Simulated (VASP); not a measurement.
Consider the following.

```
CELL_PARAMETERS angstrom
      3.89641     0.00000     0.00000
      0.00000     3.89641     0.00000
      0.00000     0.00000     3.89641
ATOMIC_POSITIONS crystal
  Sr 0.00000 0.00000 0.00000
  Ti 0.50000 0.50000 0.50000
  O  0.50000 0.00000 0.50000
  O  0.00000 0.50000 0.50000
  O  0.50000 0.50000 0.00000
```

The numbers are results of PBEsol GGA, VASP's PBE PAW potentials (set 64) (plane waves; VASP 6.6.1), not measurements. Settings: 600 eV cut-off, 8×8×8 Γ-centred mesh, Gaussian smearing of 0.050 eV, potentials Sr_sv Ti_sv O.

Each row applies one change to this cell, which was relaxed at other settings and keeps the small stress of the first row; at a fixed cut-off the stress holds a Pulay part, so it need not integrate to ΔE exactly. Stress is in GPa, positive when the cell is compressed; gaps are those on the k-mesh, and 0.00 means metallic.

| change | ΔE (meV/atom) | σxx | σyy | σzz | largest shear component, with its sign (GPa) | largest force (eV/Å) | gap (eV) |
|---|---|---|---|---|---|---|---|
| none | 0.0 | -0.24 | -0.24 | -0.24 | 0.00 | 0.000 | 1.81 |
| shear strain γ_xy = +0.5 % | 0.1 | -0.24 | -0.24 | -0.24 | -0.57 | 0.000 | 1.80 |
| shear strain γ_xy = -0.5 % | 0.1 | -0.24 | -0.24 | -0.24 | 0.57 | 0.000 | 1.80 |
| shear strain γ_xy = +1.0 % | 0.4 | -0.23 | -0.23 | -0.24 | -1.14 | 0.000 | 1.79 |
| shear strain γ_xy = -1.0 % | 0.4 | -0.23 | -0.23 | -0.24 | 1.14 | 0.000 | 1.79 |
| shear strain γ_xy = +1.5 % | 0.9 | -0.22 | -0.22 | -0.23 | -1.71 | 0.000 | 1.78 |
| shear strain γ_xy = -1.5 % | 0.9 | -0.22 | -0.22 | -0.23 | 1.71 | 0.000 | 1.78 |
| shear strain γ_xy = +2.0 % | 1.7 | -0.20 | -0.20 | -0.22 | -2.28 | 0.000 | 1.76 |
| shear strain γ_xy = -2.0 % | 1.7 | -0.20 | -0.20 | -0.22 | 2.28 | 0.000 | 1.76 |
| shear strain γ_xy = +2.5 % | 2.6 | -0.18 | -0.18 | -0.21 | -2.85 | 0.000 | 1.75 |
| shear strain γ_xy = -2.5 % | 2.6 | -0.18 | -0.18 | -0.21 | 2.85 | 0.000 | 1.75 |
| shear strain γ_xy = +3.0 % | 3.8 | -0.16 | -0.16 | -0.19 | -3.43 | 0.000 | 1.74 |
| shear strain γ_xy = -3.0 % | 3.8 | -0.16 | -0.16 | -0.19 | 3.43 | 0.000 | 1.74 |

Failed runs are left out, and for metals the shear rows, which the mesh's noise covers.

The compound is SrTiO3 in the cubic perovskite structure, the ideal cubic form; the compound is cubic at room temperature and distorts at low temperature.
